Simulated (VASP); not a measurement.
Method: PBEsol GGA, VASP's PBE PAW potentials (set 64) (plane waves; VASP).

A VASP calculation is set up with these files.

**KPOINTS**
```
Regular mesh
0
G
14 14 14
0 0 0
```

POSCAR:
```
TaC
1.0
  0.0000000000   2.1670848364   2.1670848364
  2.1670848364   0.0000000000   2.1670848364
  2.1670848364   2.1670848364   0.0000000000
Ta C
1 1
Cartesian
  0.0000000000   0.0000000000   0.0000000000
  2.1670848364   2.1670848364   2.1670848364
```

INCAR:
```
ALGO=Normal
EDIFF=1E-6
EDIFFG=-0.02
ENCUT=620
GGA=PS
IBRION=2
ISIF=3
ISMEAR=1
LASPH=.True.
LCHARG=.False.
LMAXMIX=6
LREAL=.False.
LWAVE=.False.
NELM=100
NSW=40
PREC=Accurate
PSTRESS=450
SIGMA=0.1
SYSTEM=TaC
```

POTCAR, in this order: Ta_pv C (PBE.64 set). Program: vasp_std.

Output

**OSZICAR**
```
       N       E                     dE             d eps       ncg     rms          rms(c)
DAV:   1     0.873290241878E+02    0.87329E+02   -0.92938E+03  2288   0.155E+03
DAV:   2    -0.232207643576E+02   -0.11055E+03   -0.10587E+03  2644   0.350E+02
DAV:   3    -0.265785871116E+02   -0.33578E+01   -0.32985E+01  2923   0.541E+01
DAV:   4    -0.266237129923E+02   -0.45126E-01   -0.44867E-01  2641   0.561E+00
DAV:   5    -0.266243681319E+02   -0.65514E-03   -0.65503E-03  2864   0.547E-01    0.297E+01
DAV:   6    -0.234634689109E+02    0.31609E+01   -0.13435E+01  2468   0.310E+01    0.121E+01
DAV:   7    -0.234086980530E+02    0.54771E-01   -0.25384E-01  2489   0.490E+00    0.684E+00
DAV:   8    -0.233805638341E+02    0.28134E-01   -0.47033E-02  2455   0.194E+00    0.305E-01
DAV:   9    -0.233797397929E+02    0.82404E-03   -0.63146E-03  2624   0.535E-01    0.141E-01
DAV:  10    -0.233795934966E+02    0.14630E-03   -0.88647E-04  2540   0.319E-01    0.231E-02
DAV:  11    -0.233795876266E+02    0.58701E-05   -0.26095E-05  2642   0.622E-02    0.151E-02
DAV:  12    -0.233795865207E+02    0.11059E-05   -0.36661E-06  2496   0.211E-02    0.484E-03
DAV:  13    -0.233795864397E+02    0.81028E-07   -0.11382E-07  1234   0.454E-03
   1 F= -.17662699E+02 E0= -.17662705E+02  d E =-.176627E+02
       N       E                     dE             d eps       ncg     rms          rms(c)
DAV:   1    -0.233292233943E+02    0.50363E-01   -0.38079E+01  2303   0.909E+01    0.154E+01
DAV:   2    -0.224855578072E+02    0.84367E+00   -0.11595E+00  2342   0.162E+01    0.594E+00
DAV:   3    -0.222365484473E+02    0.24901E+00   -0.48603E-01  2405   0.972E+00    0.749E-01
DAV:   4    -0.222314015580E+02    0.51469E-02   -0.19151E-02  2624   0.166E+00    0.629E-01
DAV:   5    -0.222318570288E+02   -0.45547E-03   -0.24212E-03  2722   0.573E-01    0.799E-02
DAV:   6    -0.222318713800E+02   -0.14351E-04   -0.55116E-05  2510   0.850E-02    0.331E-02
DAV:   7    -0.222318685918E+02    0.27882E-05   -0.23828E-06  2255   0.214E-02    0.536E-03
DAV:   8    -0.222318687673E+02   -0.17555E-06   -0.21100E-07  1210   0.460E-03
   2 F= -.17268449E+02 E0= -.17268594E+02  d E =0.394250E+00
       N       E                     dE             d eps       ncg     rms          rms(c)
DAV:   1    -0.239422323213E+02   -0.17104E+01   -0.26388E+01  2315   0.819E+01    0.119E+01
DAV:   2    -0.233927543400E+02    0.54948E+00   -0.81778E-01  2357   0.123E+01    0.454E+00
DAV:   3    -0.232509242387E+02    0.14183E+00   -0.27646E-01  2435   0.631E+00    0.579E-01
DAV:   4    -0.232453595262E+02    0.55647E-02   -0.17718E-02  2686   0.167E+00    0.403E-01
DAV:   5    -0.232457731034E+02   -0.41358E-03   -0.13883E-03  2694   0.373E-01    0.545E-02
DAV:   6    -0.232457711302E+02    0.19732E-05   -0.56258E-05  2546   0.839E-02    0.294E-02
DAV:   7    -0.232457708929E+02    0.23731E-06   -0.14241E-06  1990   0.136E-02
   3 F= -.17691941E+02 E0= -.17691989E+02  d E =-.292428E-01
       N       E                     dE             d eps       ncg     rms          rms(c)
DAV:   1    -0.232386430674E+02    0.71281E-02   -0.35228E-03  2312   0.896E-01    0.134E-01
DAV:   2    -0.232385666009E+02    0.76466E-04   -0.10888E-04  2354   0.145E-01    0.506E-02
DAV:   3    -0.232385466747E+02    0.19926E-04   -0.40749E-05  2426   0.796E-02    0.584E-03
DAV:   4    -0.232385464284E+02    0.24628E-06   -0.19230E-06  1714   0.176E-02
   4 F= -.17692012E+02 E0= -.17692061E+02  d E =-.293133E-01
```

File OUTCAR:
```
------------------------ aborting loop because EDIFF is reached ----------------------------------------
  FORCE on cell =-STRESS in cart. coord.  units (eV):
  Direction    XX          YY          ZZ          XY          YZ          ZX
  --------------------------------------------------------------------------------------
  Total        5.5324174      5.5324174      5.5324174     -0.0000000      0.0000000     -0.0000000
  in kB      448.8546624    448.8546624    448.8546624     -0.0000000      0.0000000     -0.0000000
  external PRESSURE =      -1.1453376 kB  Pullay stress =     450.0000000 kB
  volume of cell :       19.75
      direct lattice vectors                 reciprocal lattice vectors
     0.000000000  2.145342296  2.145342296    -0.233063041  0.233063041  0.233063041
     2.145342296 -0.000000000  2.145342296     0.233063041 -0.233063041  0.233063041
     2.145342296  2.145342296 -0.000000000     0.233063041  0.233063041 -0.233063041
  FREE ENERGIE OF THE ION-ELECTRON SYSTEM (eV)
  ---------------------------------------------------
  free  energy   TOTEN  =       -23.2385464284 eV

  energy  without entropy=      -23.2386924908  energy(sigma->0) =      -23.23859512
  enthalpy is  TOTEN    =       -17.6920120085 eV   P V=        5.5465344200

 reached required accuracy - stopping structural energy minimisation
```
(Selected blocks of OUTCAR.)

File CONTCAR:
```
TaC
   1.00000000000000
     0.0000000000000000    2.1453422962448139    2.1453422962448139
     2.1453422962448139   -0.0000000000000000    2.1453422962448139
     2.1453422962448139    2.1453422962448139   -0.0000000000000000
  Ta              C
     1     1
Direct
     0.0000000000000000    1.0000000000000000    1.0000000000000000
     0.5000000000000000    0.5000000000000000    0.5000000000000000
```

Energy and stress use the plane-wave basis of the starting cell.

The compound is TaC in the rock salt structure. This run relaxes it under an external pressure of 45 GPa. Symmetry was kept, so distortions that lower it aren't found. The electron count is odd and the run is not spin-polarised, which forces a metal.
